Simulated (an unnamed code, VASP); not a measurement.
# WS2 (2H-WS2 5 layers, 2H (AA')) in two plane-wave programs, part 2 of 2

Wanted: the spread between two codes on one cell, functional and k mesh. Of the first pair: The structure shown is the start of the unnamed-code relaxation below; VASP solves that cell, so the two are compared at the walk's first step.

VASP 6.6.1 and the unnamed code.

So far: The starting structure; the unnamed code: relaxation, PBE with D3(BJ).

### 3. VASP: single point, PBE with D3(BJ), start cell, pair 1

Level of this step: PBE with D3(BJ), no spin polarisation; plane waves and PAW (S, W) (VASP).

The same cell, functional, mesh and smearing now go to VASP, with its own data sets.

Lines of VASP's logs that name or quote its potential files are left out.

The input, INCAR:

```
SYSTEM = WS2
PREC = Accurate
ENCUT = 520
EDIFF = 1E-06
NELM = 120
ISMEAR = -1
SIGMA = 0.05
LREAL = .FALSE.
ALGO = Normal
GGA = PE
IVDW = 12
NBANDS = 60
LASPH = .TRUE.
LORBIT = 11
LWAVE = .FALSE.
LCHARG = .FALSE.
ISIF = 2
LDIPOL = .TRUE.
IDIPOL = 3
DIPOL = 0.5 0.5 0.5
LVHAR = .TRUE.
GGA_COMPAT = .FALSE.
EFERMI = MIDGAP
NELMDL = -8
KPAR = 4
```

The input, POSCAR:

```
WS2
1.0
    3.1800000000      0.0000000000      0.0000000000
   -1.5900000000      2.7539610000      0.0000000000
    0.0000000000      0.0000000000     89.7781010000
S W
10 5
Direct
    0.3333333333      0.6666666667      0.3363849275
    0.3333333333      0.6666666667      0.3750983773
    0.0000000000      0.0000000000      0.4085140986
    0.0000000000      0.0000000000      0.4472275483
    0.3333333333      0.6666666667      0.4806432696
    0.3333333333      0.6666666667      0.5193567304
    0.0000000000      0.0000000000      0.5527724517
    0.0000000000      0.0000000000      0.5914859014
    0.3333333333      0.6666666667      0.6249016227
    0.3333333333      0.6666666667      0.6636150725
    0.0000000000      0.0000000000      0.3557416524
    0.3333333333      0.6666666667      0.4278708234
    0.0000000000      0.0000000000      0.5000000056
    0.3333333333      0.6666666667      0.5721291766
    0.0000000000      0.0000000000      0.6442583476
```

The input, KPOINTS:

```
Automatic mesh
0
Gamma
12 12 1
0 0 0
```

PAW data sets: S and W (PBE family, release 64).

Launch:

```console
$ mpirun -np 4 vasp_std
```

Numbers of over 12 decimals in the logs are rounded to 6 here.

Log:

```text
[banner, memory and clock lines left out]
running    4 mpi-ranks, on    1 nodes
 distrk:  each k-point on    1 cores,    4 groups
 distr:  one band on    1 cores,    1 groups

 POSCAR found type information on POSCAR S W
 POSCAR found :  2 types and      15 ions
 LDA part: xc-table for (Slater+PW92), standard interpolation
|                                                                             |
|           W    W    AA    RRRRR   N    N  II  N    N   GGGG   !!!           |
|           W    W   A  A   R    R  NN   N  II  NN   N  G    G  !!!           |
|           W    W  A    A  R    R  N N  N  II  N N  N  G       !!!           |
|           W WW W  AAAAAA  RRRRR   N  N N  II  N  N N  G  GGG   !            |
|           WW  WW  A    A  R   R   N   NN  II  N   NN  G    G                |
|           W    W  A    A  R    R  N    N  II  N    N   GGGG   !!!           |
|                                                                             |
|     One of the lattice vectors is very long (>50 A), but AMIN is rather     |
|     large. This can spoil convergence since charge sloshing might occur     |
|     along the long lattice vector. If problems with convergence are         |
|     observed, try to decrease AMIN to a smaller value (e.g. 0.01).          |
|     Note: This warning only applies if the self-consistency cycle is        |
|     used.                                                                   |
|                                                                             |

 POSCAR, INCAR and KPOINTS ok, starting setup
 FFT: planning ... GRIDC
 FFT: planning ... GRID_SOFT
 FFT: planning ... GRID
 WAVECAR not read
 entering main loop
       N       E                     dE             d eps       ncg     rms          rms(c)
DAV:   1     0.692446016229E+03    0.69245E+03   -0.32084E+04  2344   0.115E+03
DAV:   2    -0.176018005263E+02   -0.71005E+03   -0.68073E+03  3332   0.237E+02
DAV:   3    -0.120435160589E+03   -0.10283E+03   -0.10132E+03  2708   0.951E+01
DAV:   4    -0.124345330482E+03   -0.39102E+01   -0.38788E+01  3112   0.211E+01
DAV:   5    -0.124505456190E+03   -0.16013E+00   -0.15971E+00  3476   0.395E+00
DAV:   6    -0.124509358919E+03   -0.39027E-02   -0.38951E-02  3216   0.665E-01
DAV:   7    -0.124509588074E+03   -0.22915E-03   -0.22876E-03  3580   0.138E-01
DAV:   8    -0.124509594368E+03   -0.62943E-05   -0.62914E-05  3096   0.219E-02    0.497E+01
DAV:   9    -0.118099873312E+03    0.64097E+01   -0.42497E+01  3228   0.199E+01    0.235E+01
DAV:  10    -0.117296163310E+03    0.80371E+00   -0.22362E+01  3036   0.174E+01    0.143E+01
DAV:  11    -0.116088214298E+03    0.12079E+01   -0.32410E+00  3036   0.689E+00    0.248E+00
DAV:  12    -0.116078892380E+03    0.93219E-02   -0.63916E-01  3196   0.251E+00    0.101E+00
DAV:  13    -0.116071591888E+03    0.73005E-02   -0.55503E-02  3072   0.955E-01    0.997E-01
DAV:  14    -0.116070695473E+03    0.89642E-03   -0.51101E-03  3000   0.268E-01    0.442E-01
[...]
DAV:  25    -0.116069900150E+03   -0.22391E-04   -0.54727E-07  1800   0.225E-03    0.837E-03
DAV:  26    -0.116069913884E+03   -0.13734E-04   -0.63738E-07  1824   0.196E-03    0.531E-03
DAV:  27    -0.116069927128E+03   -0.13245E-04   -0.37821E-07  1696   0.186E-03    0.145E-03
DAV:  28    -0.116069931710E+03   -0.45822E-05   -0.11405E-07  1464   0.128E-03    0.147E-03
DAV:  29    -0.116069935309E+03   -0.35988E-05   -0.54555E-08  1376   0.780E-04    0.128E-03
DAV:  30    -0.116069939643E+03   -0.43335E-05   -0.48415E-08  1472   0.703E-04    0.504E-04
DAV:  31    -0.116069941367E+03   -0.17247E-05   -0.18569E-08  1344   0.370E-04    0.979E-04
DAV:  32    -0.116069942321E+03   -0.95348E-06   -0.79042E-09  1320   0.405E-04
   1 F= -.12173595E+03 E0= -.12173595E+03  d E =-.416100E-05
```

OUTCAR, selected parts (step 3):

```text
ion  position               nearest neighbor table
   1  0.333  0.667  0.336-  11 2.53  11 2.53  11 2.53
   2  0.333  0.667  0.375-  11 2.53  11 2.53  11 2.53
   3  0.000  0.000  0.409-  12 2.53  12 2.53  12 2.53
   4  0.000  0.000  0.447-  12 2.53  12 2.53  12 2.53
   5  0.333  0.667  0.481-  13 2.53  13 2.53  13 2.53
   6  0.333  0.667  0.519-  13 2.53  13 2.53  13 2.53
   7  0.000  0.000  0.553-  14 2.53  14 2.53  14 2.53
   8  0.000  0.000  0.591-  14 2.53  14 2.53  14 2.53
   9  0.333  0.667  0.625-  15 2.53  15 2.53  15 2.53
  10  0.333  0.667  0.664-  15 2.53  15 2.53  15 2.53
  11  0.000  0.000  0.356-   1 2.53   2 2.53   1 2.53   2 2.53   1 2.53   2 2.53
  12  0.333  0.667  0.428-   3 2.53   3 2.53   4 2.53   4 2.53   3 2.53   4 2.53
  13  0.000  0.000  0.500-   6 2.53   6 2.53   6 2.53   5 2.53   5 2.53   5 2.53
  14  0.333  0.667  0.572-   8 2.53   8 2.53   7 2.53   7 2.53   8 2.53   7 2.53
  15  0.000  0.000  0.644-   9 2.53  10 2.53   9 2.53  10 2.53   9 2.53  10 2.53

  LATTYP: Found a hexagonal cell.
 ALAT       =     3.1800000000
 C/A-ratio  =    28.2321072327

 Subroutine GETGRP returns: Found 12 space group operations
 (whereof 12 operations were pure point group operations)

The static configuration has the point symmetry D_3h.

 Found     19 irreducible k-points:

   k-points           NKPTS =     19   k-points in BZ     NKDIM =     19   number of bands    NBANDS=     60

   dimension x,y,z NGX =    24 NGY =   24 NGZ =  672
   dimension x,y,z NGXF=    48 NGYF=   48 NGZF= 1344

   ENCUT  =  520.0 eV  38.22 Ry    6.18 a.u.   5.91  5.91166.93*2*pi/ulx,y,z

   NELECT =      90.0000    total number of electrons

 k-points in reciprocal lattice and weights: Automatic mesh
   0.00000000  0.00000000  0.00000000       0.007
   0.08333333  0.00000000  0.00000000       0.042
   0.16666667 -0.00000000  0.00000000       0.042
   0.25000000 -0.00000000  0.00000000       0.042
   0.33333333  0.00000000  0.00000000       0.042
   0.41666667  0.00000000  0.00000000       0.042
   0.50000000 -0.00000000  0.00000000       0.021
   0.08333333  0.08333333  0.00000000       0.042
   0.16666667  0.08333333  0.00000000       0.083
[...]
0.33333333  0.25000000  0.00000000       0.083
   0.33333333  0.33333333  0.00000000       0.014

 dipolmoment           0.000000      0.000000     -0.000003 electrons x Angstroem

 average (electrostatic) potential at core
       1 -93.1642       2 -93.1810       3 -93.1851       4 -93.1849       5 -93.1849
       6 -93.1850       7 -93.1850       8 -93.1851       9 -93.1810      10 -93.1642
      11 -47.7590      12 -47.7592      13 -47.7592      14 -47.7592      15 -47.7590

 E-fermi :  -1.1298

 k-point     1 :       0.0000    0.0000    0.0000
  band No.  band energies     occupation
    ...
     41      -2.6253      2.00000
     42      -2.3610      2.00000
     43      -2.0790      2.00000
     44      -1.8849      2.00000
     45      -1.7744      1.99999
     46       0.7194      0.00000
     47       0.7194      0.00000
     48       0.7505      0.00000
     49       0.7505      0.00000
     50       0.7929      0.00000
    ...

 k-point     2 :       0.0833    0.0000    0.0000
  band No.  band energies     occupation
    ...
     41      -2.6298      2.00000
     42      -2.3384      2.00000
     43      -2.1219      2.00000
     44      -1.9723      2.00000
     45      -1.8887      2.00000
     46       0.4987      0.00000
     47       0.5118      0.00000
     48       0.5360      0.00000
     49       0.5611      0.00000
     50       0.5777      0.00000
    ...

 k-point     3 :       0.1667   -0.0000    0.0000
  band No.  band energies     occupation
    ...
     41      -2.6259      2.00000
     42      -2.4806      2.00000
     43      -2.3618      2.00000
     44      -2.2908      2.00000
     45      -2.2565      2.00000
     46      -0.0905      0.00000
     47      -0.0144      0.00000
     48       0.1066      0.00000
     49       0.2450      0.00000
     50       0.3640      0.00000
    ...

 Edisp (eV)   -5.66601

  Total     -19.60323   -19.60323   -49.44610     0.00000    -0.00000     0.00000
  in kB     -39.94688   -39.94688  -100.75981     0.00000    -0.00000     0.00000
  external pressure =      -60.22 kB  Pullay stress =        0.00 kB

  energy-cutoff  :      520.00
  volume of cell :      786.24
      direct lattice vectors                 reciprocal lattice vectors
     3.180000000  0.000000000  0.000000000     0.314465409  0.181556674  0.000000000
    -1.590000000  2.753961000  0.000000000     0.000000000  0.363113348  0.000000000
     0.000000000  0.000000000 89.778101000     0.000000000  0.000000000  0.011138574

 POSITION                                       TOTAL-FORCE (eV/Angst)
 -----------------------------------------------------------------------------------
     -0.00000      1.83597     30.20000         0.000000     -0.000000      2.772418
     -0.00000      1.83597     33.67562        -0.000000      0.000000     -2.734748
      0.00000      0.00000     36.67562         0.000000     -0.000000      2.748277
      0.00000      0.00000     40.15124        -0.000000      0.000000     -2.746609
     -0.00000      1.83597     43.15124        -0.000000     -0.000000      2.747193
     -0.00000      1.83597     46.62686         0.000000     -0.000000     -2.747193
      0.00000      0.00000     49.62686        -0.000000     -0.000000      2.746609
      0.00000      0.00000     53.10248         0.000000     -0.000000     -2.748277
     -0.00000      1.83597     56.10248        -0.000000      0.000000      2.734748
     -0.00000      1.83597     59.57810        -0.000000      0.000000     -2.772418
      0.00000      0.00000     31.93781        -0.000000      0.000000      0.020693
     -0.00000      1.83597     38.41343         0.000000      0.000000      0.001116
      0.00000      0.00000     44.88905        -0.000000      0.000000     -0.000000
     -0.00000      1.83597     51.36467         0.000000      0.000000     -0.001116
      0.00000      0.00000     57.84029         0.000000     -0.000000     -0.020693
 -----------------------------------------------------------------------------------
    total drift:                                0.000000     -0.000001     -0.000176

  FREE ENERGIE OF THE ION-ELECTRON SYSTEM (eV)
  ---------------------------------------------------
  free  energy   TOTEN  =      -121.7359518425 eV

  energy  without entropy=     -121.7359476815  energy(sigma->0) =     -121.73594976

 vacuum level on the upper side and lower side of the slab         3.849         3.849

 total charge
# of ion       s       p       d       tot
------------------------------------------
    1        1.365   2.285   0.000   3.649
    2        1.366   2.283   0.000   3.650
    3        1.367   2.283   0.000   3.649
    4        1.367   2.283   0.000   3.649
    5        1.367   2.283   0.000   3.649
    6        1.367   2.283   0.000   3.649
    7        1.367   2.283   0.000   3.649
    8        1.367   2.283   0.000   3.649
    9        1.366   2.283   0.000   3.650
   10        1.365   2.285   0.000   3.649
   11        0.510   0.590   3.985   5.084
   12        0.510   0.589   3.986   5.085
   13        0.510   0.589   3.986   5.085
   14        0.510   0.589   3.986   5.085
   15        0.510   0.590   3.985   5.084
--------------------------------------------------
tot         16.211  25.781  19.927  61.919

[... 3 further parts left out ...]
```

This run has no spin polarisation, so a moment on W, if there is one, isn't seen. The data set W keeps the semicore shell frozen, which is cheaper and a little less accurate.

### 4. Side by side

Known differences besides the potentials themselves: the unnamed code cuts the interaction across the vacuum, VASP repeats the sheet with a dipole correction (LDIPOL); the data sets hold 130 valence electrons in the unnamed code (on its default PAW (the set named soft_2) files) and 90 in VASP; the cutoff is 420 eV in the unnamed code and 520 eV in VASP. Total energies have different zeros and are not compared.

Forces on 7 of the 15 atoms, those with the largest forces and the largest differences (eV/Å; atoms numbered as in POSCAR):

```tsv
atom	unnamed code x, y, z	VASP x, y, z
S1	0.000, 0.000, 2.684	0.000, 0.000, 2.772
S3	0.000, 0.000, 2.662	0.000, 0.000, 2.748
S5	0.000, 0.000, 2.661	0.000, 0.000, 2.747
S6	0.000, 0.000, -2.661	0.000, 0.000, -2.747
S7	0.000, 0.000, 2.660	0.000, 0.000, 2.747
S8	0.000, 0.000, -2.662	0.000, 0.000, -2.748
S10	0.000, 0.000, -2.684	0.000, 0.000, -2.772
```

The forces differ by 41 meV/Å r.m.s., which is 3.2 % of the r.m.s. force of 1.296 eV/Å (both taken over all components). Where the cell holds vacuum, a pressure given here is an average over it and none of the material.

### 5. The unnamed code: relaxation, PBE with D3(BJ)

This run makes the geometry at which the two programs are then compared.

The structure compared here is the end of the unnamed-code relaxation.

This is the run of step 2 again, met here at its other cell.

### 6. VASP: single point, PBE with D3(BJ), relaxed cell, pair 2

The same cell, functional, mesh and smearing now go to VASP, with its own data sets.

INCAR is that of step 3.

The input, POSCAR:

```
WS2
1.0
    3.1552005062      0.0000000000      0.0000000000
   -1.5776002531      2.7324837924      0.0000000000
    0.0000000000      0.0000000000     89.7781011657
S W
10 5
Direct
    0.3333333333      0.6666666667      0.3470975509
    0.3333333333      0.6666666667      0.3822083803
    0.0000000000      0.0000000000      0.4148288707
    0.0000000000      0.0000000000      0.4499027402
    0.3333333333      0.6666666667      0.4824637827
    0.3333333333      0.6666666667      0.5175362173
    0.0000000000      0.0000000000      0.5500972598
    0.0000000000      0.0000000000      0.5851711293
    0.3333333333      0.6666666667      0.6177916197
    0.3333333333      0.6666666667      0.6529024491
    0.0000000000      0.0000000000      0.3646636272
    0.3333333333      0.6666666667      0.4323661493
    0.0000000000      0.0000000000      0.5000000000
    0.3333333333      0.6666666667      0.5676338507
    0.0000000000      0.0000000000      0.6353363728
```

KPOINTS is that of step 3.

Launch:

```console
$ mpirun -np 4 vasp_std
```

Log:

```text
[banner, memory and clock lines left out]
running    4 mpi-ranks, on    1 nodes
[...]
LDA part: xc-table for (Slater+PW92), standard interpolation
 [... a notice as in an earlier step ...]

 POSCAR, INCAR and KPOINTS ok, starting setup
[...]
entering main loop
       N       E                     dE             d eps       ncg     rms          rms(c)
DAV:   1     0.731021023345E+03    0.73102E+03   -0.32310E+04  2328   0.115E+03
DAV:   2    -0.152561647742E+02   -0.74628E+03   -0.71421E+03  3324   0.244E+02
DAV:   3    -0.121549328952E+03   -0.10629E+03   -0.10512E+03  2724   0.983E+01
DAV:   4    -0.125252010411E+03   -0.37027E+01   -0.36715E+01  3048   0.210E+01
[...]
DAV:  29    -0.118309371498E+03   -0.22530E-05   -0.16095E-08  1364   0.338E-04    0.403E-04
DAV:  30    -0.118309372626E+03   -0.11278E-05   -0.63740E-09  1364   0.226E-04    0.583E-04
DAV:  31    -0.118309373313E+03   -0.68765E-06   -0.77387E-09  1444   0.182E-04
   1 F= -.12443579E+03 E0= -.12443579E+03  d E =-.173088E-05
```

From OUTCAR (step 6):

```text
 Edisp (eV)   -6.12642

  Total      -1.21894    -1.21894    -1.03468     0.00000     0.00000     0.00000
  in kB      -2.52313    -2.52313    -2.14171     0.00000     0.00000     0.00000
  external pressure =       -2.40 kB  Pullay stress =        0.00 kB

 POSITION                                       TOTAL-FORCE (eV/Angst)
 -----------------------------------------------------------------------------------
     -0.00000      1.82166     31.16176        -0.000000     -0.000000      0.058178
     -0.00000      1.82166     34.31394        -0.000000     -0.000000     -0.056551
      0.00000      0.00000     37.24255         0.000000      0.000000      0.056211
      0.00000      0.00000     40.39141        -0.000000     -0.000000     -0.055971
     -0.00000      1.82166     43.31468         0.000000      0.000000      0.055909
     -0.00000      1.82166     46.46342         0.000000      0.000000     -0.055909
      0.00000      0.00000     49.38669        -0.000000      0.000000      0.055971
      0.00000      0.00000     52.53555         0.000000     -0.000000     -0.056211
     -0.00000      1.82166     55.46416        -0.000000      0.000000      0.056551
     -0.00000      1.82166     58.61634        -0.000000      0.000000     -0.058178
      0.00000      0.00000     32.73881         0.000000      0.000000     -0.000727
     -0.00000      1.82166     38.81701         0.000000      0.000000      0.000085
      0.00000      0.00000     44.88905         0.000000      0.000000     -0.000000
     -0.00000      1.82166     50.96109         0.000000      0.000000     -0.000085
      0.00000      0.00000     57.03929         0.000000      0.000000      0.000727
 -----------------------------------------------------------------------------------
    total drift:                                0.000000     -0.000000     -0.000000

  FREE ENERGIE OF THE ION-ELECTRON SYSTEM (eV)
  ---------------------------------------------------
  free  energy   TOTEN  =      -124.4357928078 eV

  energy  without entropy=     -124.4357910770  energy(sigma->0) =     -124.43579194

[... 1 part as in an earlier step ...]

[... 2 further parts left out ...]
[key lines of the parts left out:]
E-fermi :  -0.6746
```

### 7. Differences

What differs besides the data sets and the points named for the pairs above, as far as they apply: the data sets hold 130 valence electrons in the unnamed code (on its default PAW (the set named soft_2) files) and 90 in VASP. Total energies have different zeros and are not compared.

Compared:

```tsv
quantity	unnamed code	VASP	difference
gap on the k mesh (eV)	0.993	1.017	-0.024
```

Forces on 7 of the 15 atoms, those with the largest forces and the largest differences (eV/Å; atoms numbered as in POSCAR):

```tsv
atom	unnamed code x, y, z	VASP x, y, z
S1	0.000, 0.000, 0.000	0.000, 0.000, 0.058
S2	0.000, 0.000, 0.000	0.000, 0.000, -0.057
S3	0.000, 0.000, 0.000	0.000, 0.000, 0.056
S4	0.000, 0.000, 0.000	0.000, 0.000, -0.056
S8	0.000, 0.000, 0.000	0.000, 0.000, -0.056
S9	0.000, 0.000, 0.000	0.000, 0.000, 0.057
S10	0.000, 0.000, 0.000	0.000, 0.000, -0.058
```

The forces differ by 27 meV/Å r.m.s., where the r.m.s. force is 0.000 eV/Å in the unnamed code and 0.027 eV/Å in VASP: the atoms lie near their places of rest in the unnamed code, so a percentage would say little (all taken over all components). A gap on the mesh is an upper bound, since the band edges may lie between its points; neither run holds spin-orbit coupling, which can move the band edges of a compound of W. Where the cell holds vacuum, a pressure given here is an average over it and none of the material.

### 8. Summary of results

- r.m.s. force difference (single point, PBE with D3(BJ), start cell, pair 1): 3.2 % of the r.m.s. force
- r.m.s. force difference (single point, PBE with D3(BJ), relaxed cell, pair 2): 27 meV/Å

**Reading.** The r.m.s. force difference is 27 meV/Å (single point, PBE with D3(BJ), relaxed cell, pair 2), beyond the 12 meV/Å picked in this series as the mark of a large difference. The data sets hold unlike numbers of valence electrons (130 in the unnamed code and 90 in VASP), so part of the differences may come from the potentials. What causes the difference of the single point, PBE with D3(BJ), start cell, pair 1 pair stays open here. What causes the difference of the single point, PBE with D3(BJ), relaxed cell, pair 2 pair stays open here. Such differences can come from data sets, numerical settings and the points named under the comparisons, not from the functional's error against experiment.

[Lines on the potential files, build, host, timing and source positions are cut from VASP's logs without a mark.]

[Logs are printed without paths, hosts, clocks, repeated set-up lines and the standing remarks that a program may print on its own settings, such as how far it seeks lower states.]

[Hosts, paths, dates, database ids (printed as entryN), source tags and the programs' standing remarks are cut or masked in the printed files.]

[VASP runs that did not converge can be left out without a line of their own.]
